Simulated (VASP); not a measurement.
VASP runs on ZnS (zinc blende) share one base input (PBE GGA, plane waves, VASP's PBE PAW potentials (set 64)) and change the settings named in each case.

KPOINTS:
```
Automatic mesh
0
Gamma
7 7 7
0 0 0
```

### INCAR
```
SYSTEM = ZnS
PREC = Accurate
ENCUT = 550
EDIFF = 1E-7
NELM = 100
ALGO = Normal
LREAL = .FALSE.
LASPH = .TRUE.
ISMEAR = 0
SIGMA = 0.05
GGA = PE
LMAXMIX = 4
LWAVE = .FALSE.
LCHARG = .FALSE.
ISIF = 2
```

POSCAR:
```
ZnS
1
    0.0000000000     2.7050000000     2.7050000000
    2.7050000000     0.0000000000     2.7050000000
    2.7050000000     2.7050000000     0.0000000000
Zn S
1 1
Direct
  0.0000000000   0.0000000000   0.0000000000
  0.2500000000   0.2500000000   0.2500000000
```

POTCAR, in this order: Zn S (PBE.64 set). Program: vasp_std.

| change | P (GPa) | electronic steps |
|---|---|---|
| base run | 1.51 | 14 |
| LOPTICS = .TRUE., NBANDS = 10, NEDOS = 601 | 1.51 | 14 |
| LOPTICS = .TRUE., NBANDS = 11, NEDOS = 601 | 1.51 | 14 |
| LOPTICS = .TRUE., NBANDS = 13, NEDOS = 601 | 1.51 | 14 |
| LOPTICS = .TRUE., NBANDS = 17, NEDOS = 601 | 1.51 | 14 |
| LOPTICS = .TRUE., NBANDS = 25, NEDOS = 601 | 1.51 | 14 |
| LOPTICS = .TRUE., NBANDS = 41, NEDOS = 601 | 1.52 | 12 |
| LOPTICS = .TRUE., NBANDS = 73, NEDOS = 601 | 1.51 | 14 |
| LOPTICS = .TRUE., NBANDS = 137, NEDOS = 601 | 1.51 | 13 |

The compound is ZnS in the zinc blende structure. The cell was not relaxed at this level.
